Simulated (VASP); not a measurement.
**GeSb: single point with PBE+D3(BJ)**

GeSb, a slab with vacuum:

```
Ge Sb
1.0
     4.04577    0.00000    0.00000
    -2.02289    3.50374    0.00000
     0.00000    0.00000   19.83420
Ge Sb
2 2
Direct
  0.33333 0.66667 0.26138
  0.66667 0.33333 0.22688
  0.88889 0.11111 0.61178
  0.55556 0.44444 0.52860
```

This cell differs from its parent crystal: layers slid over each other.

```json
{
 "Program": "VASP 6.6.1",
 "Task": "single point",
 "Functional": "PBE",
 "Dispersion": "D3(BJ)",
 "Potentials or basis": "VASP PAW PBE potentials, release 64 (Ge_d, Sb)",
 "Cutoff": "410 eV",
 "k mesh": "9 × 9 × 1",
 "Occupations": "gaussian, width 0.1 eV",
 "Spin": "no spin polarisation",
 "Dipole correction": "yes",
 "Further INCAR settings": "ALGO = Normal; EDIFF = 1e-06; NBANDS = 27; NELMDL = -8"
}
```

The largest force is 0.217 eV/Å and the band gap on the k mesh is zero (filled and empty bands touch). The dispersion energy per atom is -0.215 eV.

Forces in eV/Å, atoms in the order of the input:
```
Ge   0.000  0.000  0.018
Ge   0.001  0.000  0.040
Sb   0.000  0.000  0.159
Sb  -0.001  0.000 -0.217
```

Levels at points of the mesh, in eV from the Fermi level:
```tsv
k point	band 17	band 18	band 19	band 20	band 21	band 22
(0.00, 0.00, 0.00)	-0.47	-0.23	-0.23	0.47	1.43	2.41
```

Run time: 3.7 min on 1 thread of Intel Xeon 8481C (shared host), peak memory 0.4 GiB.

Caveat: the cell differs from its parent crystal (layers slid over each other); spin-orbit coupling is left out, which moves the levels of the heavy elements.
